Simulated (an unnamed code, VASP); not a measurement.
**Cross-check of SiO2 (1T-SiO2, 1 layer) between VASP and the unnamed code**

One calculation is typed for both programs; each brings its own data sets. How far apart do they land? Of the first pair: The structure shown is the start of the unnamed-code relaxation below; VASP solves that cell, so the two are compared at the walk's first step.

Calculated with the unnamed code; plane waves, with VASP 6.6.1 beside it; PBE.

**1. The starting structure**

The cell holds 3 atoms: 2 O and 1 Si. Its edges and angles: a = 2.422 Å, b = 2.422 Å, c = 16.859 Å, α = 90.0°, β = 90.0°, γ = 120.0°. Vacuum lies along c.

**2. The unnamed code: relaxation, PBE**

The unnamed code runs on its default PAW (the set named soft_2) files.

The two programs are compared at the cell with which this relaxation starts, whose forces are those of its first step.

Contents of input.yaml:

```yaml
crystal:
  lattice:
    - [2.421797, 0.0, 0.0]
    - [-1.2108985, 2.0973377248, 0.0]
    - [0.0, 0.0, 16.8590399999]
  atoms:
    - { symbol: O, position: [0.6666666667, 0.3333333333, 0.4448651881] }
    - { symbol: Si, position: [0.0, 0.0, 0.5] }
    - { symbol: O, position: [0.3333333333, 0.6666666667, 0.5551348119] }
kpoints:
  mp_grid: { grid: [12, 12, 1] }
hamiltonian:
  xc: pbe
scf:
  occupations: { method: fermi_dirac, width: 0.05 }
  convergence: { dr2_threshold: 1.0e-08 }
efield:
  axis: 3
  dipole_correction: true
  ramp_position: 0.97
  ramp_width: 0.04
relax:
  f_tol: 0.01
  cell: { fix: [c, alpha, beta] }
output:
  write_potential: true
  write_density: true
  volumetric_format: npy
```

The run is started by

```sh
> dft run input.yaml --threads 2 --pin off --max-ram 4096MiB --backend cpu --events-out ev --progress --plain --runs-dir out
```

Numbers of over 12 decimals in the logs are rounded to 6 here.

Output:

```text
Warning: relax.cell: scf.convergence.dr2_threshold = 1e-8 eV is looser than the 3e-10 eV advised for a relaxation that steers and ends on the stress (1e-10 eV for each atom of the cell: 3). What an SCF threshold leaves in a stress goes as its square root, and in the free energy as the threshold itself, and one threshold admits the most on a small cell: [figures from the program's tests cut] Set scf.convergence.dr2_threshold to 3e-10 eV or tighter. The threshold is an SCF's pass mark: one that does not reach it within its budget of iterations ends unconverged, or closes short of it on a stop that the run arms, and scf.convergence.dr2_threshold's page says what that costs each kind of run
Engine: dft, aarch64-unknown-linux-gnu
Pseudopotentials: kind: paw
Pseudopotential: O, paw, valence charge 6, recommended cutoff 420 eV (normal), O.paw
Pseudopotential: Si, paw, valence charge 4, recommended cutoff 420 eV (normal), Si.paw
Functional definition: PBE
  parameter kappa = 0.804
  parameter beta = 0.066725
  exchange = pbe_x(kappa = kappa, mu = beta*pi^2/3)
  correlation = pbe_c(beta = beta)
Crystal: 3 atoms, lattice volume = 85.633 Å³
Basis set: ecut = 420 eV, 1635 PW (Γ), exchange–correlation on 36×36×240 points (8 copies of the dense FFT grid, shifted against one another)
Bands: 12, of which v1, the nominal top of the filled ones, is band 8 counted from 1 (7 counted from 0)
Symmetry: 6 space group operations
k-points: 19 of 144 (time reversal used)
Non-local potential: O, projectors of the file, l = 0: 2, l = 1: 2, l = 2: 1
Non-local potential: Si, projectors of the file, l = 0: 2, l = 1: 2, l = 2: 2
PAW form: soft (Blöchl's): semilocal exchange-correlation on the pseudo side does not see the compensation charge
PAW one-centre angular grid: O, 110 points (default); XC on 64 Gauss nodes
PAW one-centre angular grid: Si, 110 points (default); XC on 64 Gauss nodes
Initial density: superposition of atomic densities (neutral atoms: chi_scale 0, normalization atom), corrected by the library's trained network
Initial wavefunctions: pseudopotential atomic-orbital guess
Functional: x = pbe(κ = 0.804, μ = 0.219515), c = pbe(β = 0.066725)
SCF iter   1: F=—  HF=-1771.559057 eV  |F-HF|=—  |Δ(HF+E_count)|=         —  Δρ=6.75e-3  dr2=3.12e-2  ethr=1.77e-3  p=0.000 e·Å  D=8.02e-4 V/Å  ΔV_dip=-0.01 eV  dr2_dipole=3.71e-7  V_vac-E_F(+/−)=5.29/5.30 eV  ⟨swp⟩=11.2  Hψ=2431  notcnv=0
efield: sawtooth ramp at fractional position 0.9700 (set: `efield.ramp_position`, or a place that a band, a saddle search or an elastic batch's reference lends), width 0.0400; the density the first Hamiltonian is built on has a dipole p = 0.000 e·Å; the dipole correction subtracts the counter field D = 8.02e-4 V/Å, which shifts the + side's vacuum level by -0.01 eV against the − side's; the planar-averaged density in the ramp window peaks in size at 1.1e-4 e/Å³
preconditioner: auto → none  [insulator: Δε(μ)=8.224 eV  Ē_g=19.899 eV  σ=0.050 eV  W_gap=1.00  n_scr=10 (ndim 8)  ℏωp=16.1 eV  f_vac=0.717  D(μ)=0.00/eV (n_scr^D=0)  ε∞_Penn≈1.7]
SCF iter   2: F=—  HF=-1771.549843 eV  |F-HF|=—  |Δ(HF+E_count)|=   9.21e-3  Δρ=2.00e-3  dr2=1.51e-3  ethr=1.95e-4  p=0.000 e·Å  D=1.76e-4 V/Å  ΔV_dip=-0.00 eV  dr2_dipole=1.00e-8  V_vac-E_F(+/−)=5.25/5.26 eV  ⟨swp⟩=3.7  Hψ=716  notcnv=0
SCF iter   3: F=—  HF=-1771.550507 eV  |F-HF|=—  |Δ(HF+E_count)|=   6.64e-4  Δρ=7.54e-4  dr2=2.20e-4  ethr=9.42e-6  p=0.000 e·Å  D=2.99e-4 V/Å  ΔV_dip=-0.01 eV  dr2_dipole=1.45e-7  V_vac-E_F(+/−)=5.09/5.09 eV  ⟨swp⟩=3.2  Hψ=466  notcnv=0
SCF iter   4: F=—  HF=-1771.550938 eV  |F-HF|=—  |Δ(HF+E_count)|=   4.31e-4  Δρ=1.20e-4  dr2=1.35e-5  ethr=1.37e-6  p=-0.000 e·Å  D=-4.86e-4 V/Å  ΔV_dip=0.01 eV  dr2_dipole=9.40e-7  V_vac-E_F(+/−)=4.94/4.93 eV  ⟨swp⟩=3.6  Hψ=538  notcnv=0
SCF iter   5: F=—  HF=-1771.550982 eV  |F-HF|=—  |Δ(HF+E_count)|=   4.42e-5  Δρ=7.76e-5  dr2=6.29e-6  ethr=8.45e-8  p=0.000 e·Å  D=4.64e-4 V/Å  ΔV_dip=-0.01 eV  dr2_dipole=8.03e-7  V_vac-E_F(+/−)=4.91/4.92 eV  ⟨swp⟩=3.5  Hψ=516  notcnv=0
SCF iter   6: F=—  HF=-1771.550984 eV  |F-HF|=—  |Δ(HF+E_count)|=   1.97e-6  Δρ=3.63e-5  dr2=7.99e-7  ethr=3.93e-8  p=0.000 e·Å  D=4.06e-5 V/Å  ΔV_dip=-0.00 eV  dr2_dipole=4.62e-9  V_vac-E_F(+/−)=4.91/4.91 eV  ⟨swp⟩=2.7  Hψ=338  notcnv=0
SCF iter   7: F=—  HF=-1771.550985 eV  |F-HF|=—  |Δ(HF+E_count)|=   7.56e-7  Δρ=1.10e-5  dr2=6.49e-8  ethr=4.99e-9  p=0.000 e·Å  D=1.78e-5 V/Å  ΔV_dip=-0.00 eV  dr2_dipole=5.26e-10  V_vac-E_F(+/−)=4.90/4.90 eV  ⟨swp⟩=2.8  Hψ=451  notcnv=0
[...]
iter 1 solved again at ethr=3.29e-7 eV; its pass at ethr=3.10e-3 eV (dr2=5.26e-5 eV) is discarded
SCF iter   1: F=—  HF=-1773.148068 eV  |F-HF|=—  |Δ(HF+E_count)|=         —  Δρ=1.18e-4  dr2=1.63e-6  ethr=3.29e-7  p=0.000 e·Å  D=2.23e-6 V/Å  ΔV_dip=-0.00 eV  dr2_dipole=1.17e-10  V_vac-E_F(+/−)=5.59/5.59 eV  ⟨swp⟩=4.3  Hψ=2936  notcnv=0
efield: sawtooth ramp at fractional position 0.9700 (set: `efield.ramp_position`, or a place that a band, a saddle search or an elastic batch's reference lends), width 0.0400; the density the first Hamiltonian is built on has a dipole p = 0.000 e·Å; the dipole correction subtracts the counter field D = 2.23e-6 V/Å, which shifts the + side's vacuum level by -0.00 eV against the − side's; the planar-averaged density in the ramp window peaks in size at 6.7e-6 e/Å³
preconditioner: auto → none  [insulator: Δε(μ)=6.602 eV  Ē_g=17.772 eV  σ=0.050 eV  W_gap=1.00  n_scr=10 (ndim 8)  ℏωp=14.4 eV  f_vac=0.713  D(μ)=0.00/eV (n_scr^D=0)  ε∞_Penn≈1.7]
SCF iter   2: F=—  HF=-1773.148383 eV  |F-HF|=—  |Δ(HF+E_count)|=   3.14e-4  Δρ=5.58e-5  dr2=4.45e-7  ethr=1.02e-8  p=0.000 e·Å  D=1.22e-5 V/Å  ΔV_dip=-0.00 eV  dr2_dipole=1.69e-10  V_vac-E_F(+/−)=5.59/5.59 eV  ⟨swp⟩=2.7  Hψ=474  notcnv=0
SCF iter   3: F=—  HF=-1773.148512 eV  |F-HF|=—  |Δ(HF+E_count)|=   1.30e-4  Δρ=2.09e-5  dr2=1.17e-7  ethr=2.78e-9  p=-0.000 e·Å  D=-5.85e-6 V/Å  ΔV_dip=0.00 eV  dr2_dipole=8.02e-10  V_vac-E_F(+/−)=5.59/5.59 eV  ⟨swp⟩=3.2  Hψ=509  notcnv=0
iter 4 met the thresholds in force, and the SCF goes on: an eigenvalue changes by 4.33 meV, over its tolerance of 3.16 meV (output.eigenvalues, Limitations)
SCF iter   4: F=-1773.148543 eV  HF=-1773.148542 eV  |F-HF|=1.03e-6  |Δ(HF+E_count)|=   2.99e-5  Δρ=2.98e-6  dr2=8.26e-9  ethr=6.25e-11  p=0.000 e·Å  D=1.88e-5 V/Å  ΔV_dip=-0.00 eV  dr2_dipole=8.06e-10  V_vac-E_F(+/−)=5.59/5.59 eV  ⟨swp⟩=14.1  Hψ=2421  notcnv=0
iter 5 met the thresholds in force, and the SCF goes on: an eigenvalue changes by 8.56 meV, over its tolerance of 3.16 meV (output.eigenvalues, Limitations)
SCF iter   5: F=-1773.148543 eV  HF=-1773.148543 eV  |F-HF|=3.13e-7  |Δ(HF+E_count)|=   7.20e-7  Δρ=1.65e-6  dr2=2.60e-9  ethr=5.16e-11  p=-0.000 e·Å  D=-3.56e-7 V/Å  ΔV_dip=0.00 eV  dr2_dipole=2.52e-10  V_vac-E_F(+/−)=5.59/5.59 eV  ⟨swp⟩=10.4  Hψ=2014  notcnv=0
Mixer restart at iter 5: flushing history
SCF iter   6: F=-1773.148543 eV  HF=-1773.148543 eV  |F-HF|=2.59e-8  |Δ(HF+E_count)|=   3.21e-7  Δρ=4.09e-6  dr2=2.45e-8  ethr=1.63e-11  p=0.000 e·Å  D=2.89e-5 V/Å  ΔV_dip=-0.00 eV  dr2_dipole=2.69e-9  V_vac-E_F(+/−)=5.59/5.59 eV  ⟨swp⟩=3.7  Hψ=517  notcnv=0  κ⁻¹=1.0e0(r=1)
SCF iter   7: F=-1773.148543 eV  HF=-1773.148543 eV  |F-HF|=2.39e-11  |Δ(HF+E_count)|=   6.07e-9  Δρ=1.60e-7  dr2=2.50e-11  ethr=1.63e-11  p=0.000 e·Å  D=5.97e-6 V/Å  ΔV_dip=-0.00 eV  dr2_dipole=1.47e-12  V_vac-E_F(+/−)=5.59/5.59 eV  ⟨swp⟩=9.3  Hψ=1941  notcnv=0
SCF 10 converged in 7 iterations: F = -1773.148543 eV  dr2 = 2.50e-11
relax step  10: F+E_penalty+E_count = -1773.14854307 eV  Δ(F+E_penalty+E_count) = -3.079e-3 eV  max|allowed force component| = 5.671e-4 eV/Å  Δτ_max = 0.0000 Å  P = +0.014 GPa  Ω = 106.278 Å³  fix = [c, alpha, beta]  reactions: c +0.001 GPa  stress off target by 1.96e-2 GPa on what of the cell is left free  SCF on the basis re-selected at this cell (its energy is not comparable with the rows above)  (7 SCF iters)
basis re-selected at this cell: Δ(F+E_penalty+E_count) = -3.079e-3 eV, ΔP = +0.012 GPa vs the last step (what re-selecting the basis moved, of the pressure what is left beyond the Pulay correction that the steps carried, after the strain that the cell walked since its last selection, with what the two solves' SCF thresholds leave and, on support functions, any second-order correction that the steps lacked; it is no measure of the basis error at this ecutwfc). The dense FFT grid was sized anew with the basis: this SCF ran on 20×20×120 points, the steps before it on 18×18×120, so part of this shift can come from that change (see relax.cell in the input reference). [rest of the remark cut]
WARN: The output density's exchange-correlation potential varies sharply where the density is thin. Do not read a vacuum level from v_tot or v_xc, or from such a field of the output density. On a cell that repeats whose density bears no net charge and no dipole along the vacuum's axis use v_es (v_loc + v_h of the components); under efield.dipole_correction with no amplitude use v_es + v_field, which holds any externa [...]
SCF converged after 7 iterations
an eigenvalue changed by more than its tolerance at an iteration that met the thresholds in force, so the SCF went on 2 times, its first undamped step at iteration 5: the last check found none over its tolerance
Free energy (F): -1773.148543 eV
Harris-Foulkes:  -1773.148543 eV  (|F-HF|=2.39e-11)
Internal energy: -1773.148543 eV  (E = F + TS)
E sigma→0 (E₀):  -1773.148543 eV
Fermi energy:    -1.620374 eV
Dipole field:    D = 0.000008 V/Å  (p = 0.000005 e·Å, saw-weighted, corrected)
Work function:   Φ+ = 5.5912 eV   Φ− = 5.5913 eV
Levels:          The Fermi level and band energies are counted from a zero that moves with the ramp; work functions are not
--- Per-component energies (eV) ---
  E_band       = -190.546196
  E_kinetic    = 403.973543
  E_local      = -7464.693787  (includes V_loc(G=0)·N_el)
  E_nonlocal   = 117.823346
  E_hartree    = 3533.357874
  E_xc         = -205.704780
  E_vxc        = -239.311116  (∫ρ·V_xc dr)
  E_paw        = -829.784041  (= ΣΔE_a)
  E_vpaw       = -75.058913  (= ΣTr[D̂ρ^β])
  E_aug_tail   = 0.005050  (compensation charges beyond the density's cutoff)
  E_efield     = 0.000000  (sawtooth field / dipole correction)
  E_vefield    = -0.000022  (∫n·V_field dr)
  E_ewald      = 2671.874251
  E_smearing   = -0.000000  (= −TS)
  E_closure    = 0.000000  (closes the sum)
  Σ components = -1773.148543   (vs F -1773.148543, Δ=0.00e0)
--- Forces (eV/Å), atoms counted from 1 ---
  atom   1  O     -0.00000000    -0.00000000    -0.00056724
  atom   2  Si     0.00000000     0.00000000     0.00000417
  atom   3  O      0.00000000     0.00000000     0.00056271
  max |Σ_I F_I| component: 3.65e-7 eV/Å
--- Stress (GPa, compression-positive) ---
        0.019559       0.000000       0.000000
        0.000000       0.019559       0.000000
        0.000000       0.000000       0.001488
  P = ⅓ Tr σ = 0.0135 GPa (0.135 kbar)
--- Band table (eV; the first three rows and the last of 19) ---
  k-point 0: bands = [... 4 lower, -6.9234, -5.8666, -5.8666, -5.5702, 1.6012, 3.3887, 3.8037, 3.8582]
  k-point 1: bands = [... 4 lower, -7.1037, -6.2495, -5.8471, -5.3152, 2.0320, 3.6621, 3.9911, 4.1268]
  k-point 2: bands = [... 4 lower, -7.5100, -7.0511, -5.8670, -5.0756, 2.9733, 4.1980, 4.4928, 4.8974]
  k-point 18: bands = [... 4 lower, -10.4894, -8.8833, -5.5987, -5.5987, 5.5810, 8.8908, 9.0167, 9.0167]
--- Relaxed structure (8 steps of the walk, 8 accepted, 2 SCFs on fresh bases) ---
  F+E_penalty+E_count = -1773.14854307 eV   max|allowed force component| = 5.671e-4 eV/Å   (the final SCF, on the basis selected at the relaxed cell)
  cell:  # Å, volume = 106.2778 Å³
    - [2.697985, 0.0, 0]
    - [-1.348993, 2.336524, 0]
    - [0, 0, 16.8590399999]
  atoms:
    - { symbol: O, position: [0.666667, 0.333333, 0.445678] }
    - { symbol: Si, position: [0, 0, 0.500000] }
    - { symbol: O, position: [0.333333, 0.666667, 0.554322] }
```

Run time: 16 s. Hardware: 2 threads of Arm Neoverse V1, shared host; peak memory 0.36 GiB.

(Continued in part 2 of 2.)

[Lines on the potential files, build, host, timing and source positions are cut from VASP's logs without a mark.]

[Logs are printed without paths, hosts, clocks, repeated set-up lines and the standing remarks that a program may print on its own settings, such as how far it seeks lower states.]

[Hosts, paths, dates, database ids (printed as entryN), source tags and the programs' standing remarks are cut or masked in the printed files.]

[VASP runs that did not converge can be left out without a line of their own.]
